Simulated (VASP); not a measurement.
# Quasiparticle energies of SnTe in VASP

Aim: the quasiparticle gap of SnTe, and what it costs to get it. The cell is of the rock-salt type, one of the forms listed for this formula. The start is a cell from a database of measured crystal structures.

Main program and level: VASP 6.6.1; LDA; plane waves and PAW (Te_GW, Sn_d_GW), in the first sound run; inputs show where later runs differ.

The database entry behind the starting cell differs from later determinations by our own check (about 0.3 % short), so it need not match the best structure at ambient conditions.

### 1. The starting structure

Symmetry: Fm-3m, No. 225, cubic system. Conventional cell: a = 6.302 Å, b = 6.302 Å, c = 6.302 Å, α = 90.00°, β = 90.00°, γ = 90.00°. Nearest to Te lie 6 Sn at 3.15 Å. Nearest to Sn lie 6 Te at 3.15 Å. Farther neighbours and most contacts between anions are not listed.

Coordinates:

```cif
data_structure
_symmetry_space_group_name_H-M 'P 1'
_symmetry_Int_Tables_number 1
_cell_length_a 4.4560
_cell_length_b 4.4560
_cell_length_c 4.4560
_cell_angle_alpha 60.000
_cell_angle_beta 60.000
_cell_angle_gamma 60.000
_cell_volume 62.56
loop_
_atom_site_label
_atom_site_type_symbol
_atom_site_fract_x
_atom_site_fract_y
_atom_site_fract_z
_atom_site_occupancy
Te1 Te 0.50000 0.50000 0.50000 1
Sn2 Sn 0.00000 0.00000 0.00000 1
```

### 2. Ground state

The orbitals come from a self-consistent LDA run with a tight EDIFF and a narrow smearing. KPOINTS_OPT adds the bands along a path, which shows whether the mesh holds the band edges.

INCAR

```
SYSTEM = SnTe
PREC = Accurate
ENCUT = 300
EDIFF = 1E-08
NELM = 100
ISMEAR = 0
SIGMA = 0.01
LREAL = .FALSE.
ALGO = Normal
GGA = CA
NBANDS = 16
LORBIT = 11
LWAVE = .TRUE.
LCHARG = .FALSE.
KPAR = 4
```

POSCAR

```
SnTe
1.0
    0.0000000000      3.1508500000      3.1508500000
    3.1508500000      0.0000000000      3.1508500000
    3.1508500000      3.1508500000      0.0000000000
Te Sn
1 1
Direct
    0.5000000000      0.5000000000      0.5000000000
    0.0000000000      0.0000000000      0.0000000000
```

KPOINTS

```
Automatic mesh
0
Gamma
6 6 6
0 0 0
```

KPOINTS_OPT

```
Line mode
12
Line-mode
Reciprocal
  0.00000000   0.00000000   0.00000000 GAMMA
  0.50000000   0.00000000   0.50000000 X

  0.50000000   0.00000000   0.50000000 X
  0.50000000   0.25000000   0.75000000 W

  0.50000000   0.25000000   0.75000000 W
  0.37500000   0.37500000   0.75000000 K

  0.37500000   0.37500000   0.75000000 K
  0.00000000   0.00000000   0.00000000 GAMMA

  0.00000000   0.00000000   0.00000000 GAMMA
  0.50000000   0.50000000   0.50000000 L

  0.50000000   0.50000000   0.50000000 L
  0.62500000   0.25000000   0.62500000 U

  0.62500000   0.25000000   0.62500000 U
  0.50000000   0.25000000   0.75000000 W

  0.50000000   0.25000000   0.75000000 W
  0.50000000   0.50000000   0.50000000 L

  0.50000000   0.50000000   0.50000000 L
  0.37500000   0.37500000   0.75000000 K

  0.62500000   0.25000000   0.62500000 U
  0.50000000   0.00000000   0.50000000 X
```

The projector-augmented-wave data sets are Te_GW and Sn_d_GW (LDA family, release 64).

The run is started by

```sh
mpirun -np 4 vasp_std
```

The program printed:

```text
[banner, memory and clock lines left out]
running    4 mpi-ranks, on    1 nodes
 distrk:  each k-point on    1 cores,    4 groups
 distr:  one band on    1 cores,    1 groups

 POSCAR found type information on POSCAR TeSn
 POSCAR found :  2 types and       2 ions
 LDA part: xc-table for (Slater(with rela. corr.)+CA(PZ))
 , standard interpolation
 POSCAR, INCAR and KPOINTS ok, starting setup
 FFT: planning ... GRIDC
 FFT: planning ... GRID_SOFT
 FFT: planning ... GRID
 WAVECAR not read
 entering main loop
       N       E                     dE             d eps       ncg     rms          rms(c)
DAV:   1     0.103486055004E+03    0.10349E+03   -0.66189E+03   592   0.344E+03
DAV:   2    -0.556938994913E+00   -0.10404E+03   -0.10099E+03   888   0.489E+02
DAV:   3    -0.868546263698E+01   -0.81285E+01   -0.81188E+01   728   0.846E+01
DAV:   4    -0.886355308665E+01   -0.17809E+00   -0.17806E+00   648   0.115E+01
DAV:   5    -0.887723365820E+01   -0.13681E-01   -0.13680E-01   872   0.532E+00    0.223E+00
DAV:   6    -0.881762752309E+01    0.59606E-01   -0.12130E-01   840   0.574E+00    0.132E+00
DAV:   7    -0.881188436210E+01    0.57432E-02   -0.32707E-02   760   0.166E+00    0.536E-01
DAV:   8    -0.881141358322E+01    0.47078E-03   -0.46651E-03   712   0.181E+00    0.432E-02
DAV:   9    -0.881133992472E+01    0.73659E-04   -0.67803E-04   808   0.877E-01    0.178E-02
DAV:  10    -0.881133305307E+01    0.68716E-05   -0.65366E-05   776   0.101E-01    0.501E-03
DAV:  11    -0.881133346759E+01   -0.41452E-06   -0.55596E-06   744   0.462E-02    0.154E-03
DAV:  12    -0.881133347541E+01   -0.78276E-08   -0.19872E-07   776   0.426E-03    0.468E-04
DAV:  13    -0.881133348141E+01   -0.59986E-08   -0.99581E-09   632   0.179E-03
   1 F= -.88113335E+01 E0= -.88113335E+01  d E =-.473867E-18
 Start KPOINTS_OPT (optional k-point list driver)
k-point batch [1-16\120]
       N       E                     dE             ncg
DAV:   1    -0.759323765978E+03   -0.57151E+04      624
DAV:   2    -0.242011211647E+04   -0.16608E+04      856
DAV:   3    -0.254732017812E+04   -0.12721E+03      832
DAV:   4    -0.254967220074E+04   -0.23520E+01      592
DAV:   5    -0.254989682447E+04   -0.22462E+00      912
DAV:   6    -0.254989853009E+04   -0.17056E-02      600
DAV:   7    -0.254989868106E+04   -0.15096E-03      920
DAV:   8    -0.254989868191E+04   -0.85714E-06      608
DAV:   9    -0.254989868198E+04   -0.66946E-07      704
DAV:  10    -0.254989868198E+04   -0.24852E-08      440
[...]
k-point batch [113-120\120]
       N       E                     dE             ncg
DAV:   1     0.387037398187E+04   -0.46337E+04      312
DAV:   2     0.307992193398E+04   -0.79045E+03      448
DAV:   3     0.302466104164E+04   -0.55261E+02      352
DAV:   4     0.302354175419E+04   -0.11193E+01      384
DAV:   5     0.302345909845E+04   -0.82656E-01      416
DAV:   6     0.302345858331E+04   -0.51513E-03      352
DAV:   7     0.302345854660E+04   -0.36717E-04      416
DAV:   8     0.302345854632E+04   -0.27527E-06      368
DAV:   9     0.302345854631E+04   -0.11820E-07      296
DAV:  10     0.302345854631E+04   -0.11592E-08      304
 writing wavefunctions
```

The job ended after 16 s (4 MPI ranks of Intel Xeon Platinum 8488C (Sapphire Rapids), shared host; peak memory 0.6 GiB).

The logs omit lines about the potential files and the build; timing stands in the text.

Parts of OUTCAR (step 2):

```text
ion  position               nearest neighbor table
   1  0.500  0.500  0.500-   2 3.15   2 3.15   2 3.15   2 3.15   2 3.15   2 3.15
   2  0.000  0.000  0.000-   1 3.15   1 3.15   1 3.15   1 3.15   1 3.15   1 3.15

  LATTYP: Found a face centered cubic cell.
 ALAT       =     6.3017000000

 Subroutine GETGRP returns: Found 48 space group operations
 (whereof 48 operations were pure point group operations)

The static configuration has the point symmetry O_h .

 Found     16 irreducible k-points:

   k-points           NKPTS =     16   k-points in BZ     NKDIM =     16   number of bands    NBANDS=     16

   dimension x,y,z NGX =    28 NGY =   28 NGZ =   28
   dimension x,y,z NGXF=    56 NGYF=   56 NGZF=   56

   ENCUT  =  300.0 eV  22.05 Ry    4.70 a.u.   6.29  6.29  6.29*2*pi/ulx,y,z

   NELECT =      20.0000    total number of electrons

 k-points in reciprocal lattice and weights: Automatic mesh
   0.00000000  0.00000000  0.00000000       0.005
   0.16666667  0.00000000  0.00000000       0.037
   0.33333333  0.00000000  0.00000000       0.037
   0.50000000  0.00000000  0.00000000       0.019
   0.16666667  0.16666667  0.00000000       0.028
   0.33333333  0.16666667  0.00000000       0.111
   0.50000000  0.16666667  0.00000000       0.111
  -0.33333333  0.16666667  0.00000000       0.111
  -0.16666667  0.16666667  0.00000000       0.056
[...]
-0.33333333  0.33333333  0.16666667       0.111
  -0.33333333  0.50000000  0.16666667       0.056

 average (electrostatic) potential at core
       1 -89.7593       2 -75.8282

 E-fermi :   5.7170

 k-point     1 :       0.0000    0.0000    0.0000
  band No.  band energies     occupation
    ...
      6      -7.1097      2.00000
      7       0.9111      2.00000
      8       3.5870      2.00000
      9       3.5870      2.00000
     10       3.5870      2.00000
     11       8.9912      0.00000
     12       8.9912      0.00000
     13       8.9912      0.00000
     14      10.5275      0.00000
     15      10.5275      0.00000
    ...

 k-point     2 :       0.1667    0.0000    0.0000
  band No.  band energies     occupation
    ...
      6      -6.8788      2.00000
      7      -0.1693      2.00000
      8       3.6325      2.00000
      9       3.6325      2.00000
     10       4.2942      2.00000
     11       7.9732      0.00000
     12       7.9732      0.00000
     13       7.9998      0.00000
     14      10.4733      0.00000
     15      11.0876      0.00000
    ...

 k-point     3 :       0.3333    0.0000    0.0000
  band No.  band energies     occupation
    ...
      6      -6.2774      2.00000
      7      -1.8232      2.00000
      8       3.7953      2.00000
      9       3.7953      2.00000
     10       5.0648      2.00000
     11       6.6329      0.00000
     12       6.6329      0.00000
     13       6.6634      0.00000
     14      11.5612      0.00000
     15      12.6214      0.00000
    ...

  Total       -0.7794464     -0.7794464     -0.7794464      0.0000000     -0.0000000      0.0000000
  in kB      -19.9610616    -19.9610616    -19.9610616      0.0000000     -0.0000000      0.0000000
  external PRESSURE =     -19.9610616 kB  Pullay stress =       0.0000000 kB

  energy-cutoff  :      300.00
  volume of cell :       62.56
      direct lattice vectors                 reciprocal lattice vectors
     0.000000000  3.150850000  3.150850000    -0.158687338  0.158687338  0.158687338
     3.150850000  0.000000000  3.150850000     0.158687338 -0.158687338  0.158687338
     3.150850000  3.150850000  0.000000000     0.158687338  0.158687338 -0.158687338

 POSITION                                       TOTAL-FORCE (eV/Angst)
 -----------------------------------------------------------------------------------
      3.15085      3.15085      3.15085         0.000000      0.000000     -0.000000
      0.00000      0.00000      0.00000        -0.000000     -0.000000      0.000000
 -----------------------------------------------------------------------------------
    total drift:                               -0.000000      0.000000      0.000000

  FREE ENERGIE OF THE ION-ELECTRON SYSTEM (eV)
  ---------------------------------------------------
  free  energy   TOTEN  =        -8.8113334814 eV

  energy  without entropy=       -8.8113334814  energy(sigma->0) =       -8.81133348

 total charge
# of ion       s       p       d       f       tot
--------------------------------------------------
    1        1.622   2.507   0.058   0.000   4.188
    2        1.381   0.724  10.040   0.010  12.155
--------------------------------------------------
tot          3.004   3.231  10.098   0.010  16.343

[... 3 further parts left out ...]
```

Numbers from this step:

```
free energy (TOTEN)               : -8.811 eV
Fermi energy                      : 5.717 eV
pressure                          : -1.996 GPa
least gap on mesh and path        : 0.1109 eV
least direct gap on mesh and path : 0.1178 eV
```

The highest empty bands on the path are converged less tightly, to about 0.1 eV. Electronic bands along the path, in eV, zero at the valence-band top; v1 is the highest filled band, c1 the lowest empty one:

```
          point     v4     v3     v2     v1    c1    c2    c3    c4
              Γ  -4.75  -2.07  -2.07  -2.07  3.33  3.33  3.33  4.87
0.45 of the way  -6.24  -2.87  -2.87  -1.55  1.60  3.23  3.76  3.76
              X  -6.51  -5.51  -3.67  -3.67  2.24  4.90  4.90  6.34
0.45 of the way  -6.95  -5.35  -3.99  -2.69  2.88  3.28  5.11  5.98
              W  -7.38  -4.76  -4.76  -0.76  0.85  4.67  4.67  6.06
0.55 of the way  -7.41  -5.04  -4.01  -1.70  1.83  3.84  4.94  5.37
              K  -7.43  -5.11  -3.18  -2.67  3.04  3.10  4.23  5.55
0.45 of the way  -7.17  -3.53  -1.57  -0.35  0.61  0.70  3.77  5.40
              Γ  -4.75  -2.07  -2.07  -2.07  3.33  3.33  3.33  4.87
0.45 of the way  -6.45  -1.98  -1.98  -1.04  1.78  1.78  1.82  5.04
              L  -8.33  -1.72  -1.72   0.00  0.12  0.39  0.39  7.78
0.45 of the way  -8.09  -3.43  -2.35  -1.50  1.34  1.43  3.06  6.22
              U  -7.43  -5.11  -3.18  -2.67  3.04  3.10  4.23  5.55
0.55 of the way  -7.40  -5.01  -4.18  -1.47  1.59  3.96  5.16  5.29
              W  -7.38  -4.76  -4.76  -0.76  0.85  4.67  4.67  6.06
0.45 of the way  -7.89  -3.88  -3.53  -0.87  0.56  3.25  3.86  5.96
              L  -8.33  -1.72  -1.72   0.00  0.12  0.39  0.39  7.78
0.45 of the way  -8.09  -3.43  -2.35  -1.50  1.34  1.43  3.06  6.22
              K  -7.43  -5.11  -3.18  -2.67  3.04  3.10  4.23  5.55
      jump to U  -7.43  -5.11  -3.18  -2.67  3.04  3.10  4.23  5.55
0.45 of the way  -6.89  -5.39  -3.52  -3.30  2.71  4.16  4.41  6.08
              X  -6.51  -5.51  -3.67  -3.67  2.24  4.90  4.90  6.34
```

Of the projections kept (Te, Sn), the largest for each band there; the rest of the weight can lie on other orbitals:

```csv
point,v4,v3,v2,v1,c1,c2,c3,c4
Γ,Sn 0.63,Te 0.79,Te 0.79,Te 0.79,Sn 0.71,Sn 0.71,Sn 0.71,Te 0.57
X,Sn 0.87,Te 0.67,Te 0.71,Te 0.71,Te 0.55,Sn 0.53,Sn 0.53,Te 0.64
W,Sn 0.89,Te 0.68,Te 0.68,Te 0.77,Sn 0.81,Te 0.79,Te 0.79,Sn 0.68
K,Sn 0.87,Te 0.67,Te 0.74,Te 0.55,Sn 0.55,Te 0.63,Sn 0.74,Te 0.68
Γ,Sn 0.63,Te 0.79,Te 0.79,Te 0.79,Sn 0.71,Sn 0.71,Sn 0.71,Te 0.57
L,Sn 0.81,Te 0.94,Te 0.94,Sn 0.60,Te 0.52,Sn 0.87,Sn 0.87,Te 0.79
```

The electronic bands as a text plot (rows in eV, shown from -8.0 to 3.6 only):

```
    3.3 |++++ +     +   ++    +++++            +     +        +
    2.8 |+   ++    +     +         +        + ++     ++      +
    2.4 |    + ++++ +   +       +   ++       ++           + +  ++
    1.9 | +               +    +           + +  +     +    +
    1.4 |  +           +   +          +     +          + + +
    0.9 |   +        ++     +++        +  ++     +++   +  +
    0.4 |                    +          +++         ++++++
    0.0 |                                *+             +
   -0.5 |                    **        **         *    * *
   -1.0 |  **        **     *  *      *    *     * ****   *
   -1.5 | *            *   * ** *   **   *  *           *
   -2.0 |*          *     ***  ********** ** *  *      * ****
   -2.5 | ****          ***    **          *****      **   * *
   -2.9 |    *     *     *    *               *      **   * ***
   -3.4 |     *** *     *    *              *  *     *        ***
   -3.9 |      * ***        *                   *   *      *
   -4.4 |           *  *  **                 *   * **       *
   -4.9 |*      *    ****        **           * ***          *
   -5.3 | **     ****    *      *  **          *              ***
   -5.8 |   *                  *     *
   -6.3 |    *   *
   -6.8 |     *** **          *       *                        **
   -7.3 |           ******  **         *       *****          *
   -7.8 |                 **                 **     *      ***
         Γ       X    W  K        Γ      L     U  W     L   K|U X
```

The cell has a gap of 0.111 eV on mesh and path. Spin-orbit coupling is left out, which can shift or reorder these edges.

### 3. Empty bands

The next step needs empty bands that the ground-state run didn't converge, so the Hamiltonian is diagonalised exactly for NBANDS bands, in a single step. LOPTICS writes the k-derivatives of the orbitals (WAVEDER), which give the long-wavelength limit of the screening.

INCAR

```
SYSTEM = SnTe
PREC = Accurate
ENCUT = 300
ISMEAR = 0
SIGMA = 0.01
LREAL = .FALSE.
GGA = CA
NBANDS = 52
ALGO = Exact
NELM = 1
LWAVE = .TRUE.
LCHARG = .FALSE.
LOPTICS = .TRUE.
NEDOS = 1000
CSHIFT = 0.1
```

POSCAR is that of step 2.

KPOINTS is that of step 2.

The run is started by

```sh
mpirun -np 4 vasp_std
```

The program printed:

```text
[banner, memory and clock lines left out]
running    4 mpi-ranks, on    1 nodes
 distrk:  each k-point on    4 cores,    1 groups
 distr:  one band on    1 cores,    4 groups

 POSCAR found type information on POSCAR TeSn
 POSCAR found :  2 types and       2 ions
 LDA part: xc-table for (Slater(with rela. corr.)+CA(PZ))
 , standard interpolation
 found WAVECAR, reading the header
  number of bands has changed, file:    16 present:    52
  trying to continue reading WAVECAR, but it might fail
 POSCAR, INCAR and KPOINTS ok, starting setup
 FFT: planning ... GRIDC
 FFT: planning ... GRID_SOFT
 FFT: planning ... GRID
 reading WAVECAR
 random initialization beyond band           16
 the WAVECAR file was read successfully
 initial charge from wavefunction
 entering main loop
       N       E                     dE             d eps       ncg     rms          rms(c)
DIA:   1    -0.881133348228E+01   -0.88113E+01    0.00000E+00     0   0.000E+00
   1 F= -.88113335E+01 E0= -.88113335E+01  d E =-.862572E-14
 writing wavefunctions
 optical routines
 imaginary and real dielectric function
 recalculating local potential from charge density
 direction            1
 direction            2
 direction            3
```

It took 7.6 s on 4 MPI ranks; peak memory 0.71 GiB; 28 s of CPU time.

Parts of OUTCAR (step 3):

```text
The static configuration has the point symmetry O_h .

 Found     16 irreducible k-points:

   k-points           NKPTS =     16   k-points in BZ     NKDIM =     16   number of bands    NBANDS=     52

   NELECT =      20.0000    total number of electrons

 E-fermi :   5.7049

 k-point     1 :       0.0000    0.0000    0.0000
  band No.  band energies     occupation
    ...
      6      -7.1097      2.00000
      7       0.9111      2.00000
      8       3.5871      2.00000
      9       3.5871      2.00000
     10       3.5871      2.00000
     11       8.9912      0.00000
     12       8.9912      0.00000
     13       8.9912      0.00000
     14      10.5275      0.00000
     15      10.5275      0.00000
    ...

 k-point     2 :       0.1667    0.0000    0.0000
  band No.  band energies     occupation
    ...
      6      -6.8787      2.00000
      7      -0.1693      2.00000
      8       3.6325      2.00000
      9       3.6325      2.00000
     10       4.2943      2.00000
     11       7.9732      0.00000
     12       7.9732      0.00000
     13       7.9998      0.00000
     14      10.4733      0.00000
     15      11.0876      0.00000
    ...

  Total       -0.7784493     -0.7784493     -0.7784493      0.0000000     -0.0000000      0.0000000
  in kB      -19.9355282    -19.9355282    -19.9355282      0.0000000     -0.0000000      0.0000000
  external PRESSURE =     -19.9355282 kB  Pullay stress =       0.0000000 kB

 POSITION                                       TOTAL-FORCE (eV/Angst)
 -----------------------------------------------------------------------------------
      3.15085      3.15085      3.15085         0.000000      0.000000      0.000000
      0.00000      0.00000      0.00000        -0.000000     -0.000000     -0.000000
 -----------------------------------------------------------------------------------
    total drift:                               -0.000000      0.000000      0.000000

  FREE ENERGIE OF THE ION-ELECTRON SYSTEM (eV)
  ---------------------------------------------------
  free  energy   TOTEN  =        -8.8113334823 eV

  energy  without entropy=       -8.8113334823  energy(sigma->0) =       -8.81133348

 plasma frequency squared (from intraband transitions) (eV^2)
  --------------------------------------------------------------------------------------
       0.000      -0.000      -0.000
      -0.000       0.000      -0.000
      -0.000      -0.000       0.000

[... 10 parts as in an earlier step ...]

[... 2 further parts left out ...]
```

The gap is read on the k-mesh alone, so it is an upper bound where the band edges lie off the mesh.

This step gave:

```yaml
gap_on_the_k_mesh: 0.1178 eV
least_direct_gap_on_the_k_mesh: 0.1178 eV
```

WAVECAR now holds 52 bands for 20 electrons. Its independent-particle dielectric tensor has xx, yy, zz = 209.6, 209.6, 209.6 on this mesh, which isn't tested for convergence in mesh or bands and lacks local fields. A value this large is set by the few k points at the smallest gap, and it enters the screening of any GW step.

(Continued in part 2 of 3.)

[Lines on the potential files, build, host, timing and source positions are cut from VASP's logs without a mark.]

[Logs are printed without paths, hosts, clocks, repeated set-up lines and the standing remarks that a program may print on its own settings, such as how far it seeks lower states.]

[Hosts, paths, dates, database ids (printed as entryN), source tags and the programs' standing remarks are cut or masked in the printed files.]

[Pressures printed for these runs are not shown converged in the cutoff: they can be off by several GPa and have the wrong sign.]

[In band tables of VASP the shares of atoms and orbitals are scaled to a sum of 1 inside the atoms' spheres.]
